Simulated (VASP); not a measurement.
VASP runs on CoGe share one base input (PBE GGA, plane waves, VASP's PBE PAW potentials (set 64)) and change the settings named in each case.

### INCAR
```
! general
SYSTEM =CoGe
PREC   =Accurate
ENCUT  =300
LREAL  =F   ! projection in real space or not
LASPH  =T

! electronic loop
EDIFF  =1E-6   ! SCF stop (eV)
NELM   =100   ! most electronic steps
ALGO   =Normal
LMAXMIX=4

! smearing
ISMEAR =0
SIGMA  =0.136

! functional
GGA    =PE

! spin
ISPIN  =2   ! spin-polarised
MAGMOM =3.0 3.0 0.0 0.0

! ions
ISIF   =2

! output
LWAVE  =F
LCHARG =F
LORBIT =11
```

KPOINTS:
```
Automatic mesh
0
Gamma
4 4 1
0 0 0
```

POSCAR:
```
CoGe
1.0
  3.6136130000   0.0000000000   0.0000000000
 -1.8068070000   3.1294810000   0.0000000000
  0.0000000000   0.0000000000  17.7774000000
Co Ge
2 2
Cartesian
  0.0000000000   0.0000000000  10.7774065308
  0.0000000000   0.0000000000   8.2590956016
 -0.0000021401   2.0863217098   6.9999934692
  1.8068081401   1.0431592902   9.5181977340
```

POTCAR, in this order: Co Ge_d (PBE.64 set). Program: vasp_std.

| change | E(σ→0) (eV/atom) | largest force (eV/Å) | −TS (eV) |
|---|---|---|---|
| base run | -5.1653 | 1.142 | -0.0430 |
| GGA removed, POTCAR Co Ge_d (LDA.64 set) | -5.9041 | 1.787 | -0.0515 |
| GGA_COMPAT = .FALSE., ISPIN removed, LNONCOLLINEAR = .TRUE., LSORBIT = .TRUE., MAGMOM = 0.0 0.0 3.0 0.0 0.0 3.0 0.0 0.0 0.0 0.0 0.0 0.0, program vasp_ncl | -5.1749 | [?] | [?] |
| KPOINTS 7×7×1 Γ-centred mesh | -5.1655 | 1.173 | -0.0344 |

Question: Fill in the missing entries.

Answer: 
- GGA_COMPAT = .FALSE., ISPIN removed, LNONCOLLINEAR = .TRUE., LSORBIT = .TRUE., MAGMOM = 0.0 0.0 3.0 0.0 0.0 3.0 0.0 0.0 0.0 0.0 0.0 0.0, program vasp_ncl, largest force (eV/Å): 1.138
- GGA_COMPAT = .FALSE., ISPIN removed, LNONCOLLINEAR = .TRUE., LSORBIT = .TRUE., MAGMOM = 0.0 0.0 3.0 0.0 0.0 3.0 0.0 0.0 0.0 0.0 0.0 0.0, program vasp_ncl, −TS (eV): -0.0431

Energies of different potentials or functionals have different zeros.  The cell holds a wide vacuum, so values per volume refer to the whole cell.

Left out are runs that ran out of time, are held back, or changed the cell or the kind of run, fixed moments of cells without a moment, rows past the twelfth, gaps on odd meshes, pressures of charged cells and columns that move by less than the noise.

The cell is a sheet or thin cut with vacuum, built from a generated structure.
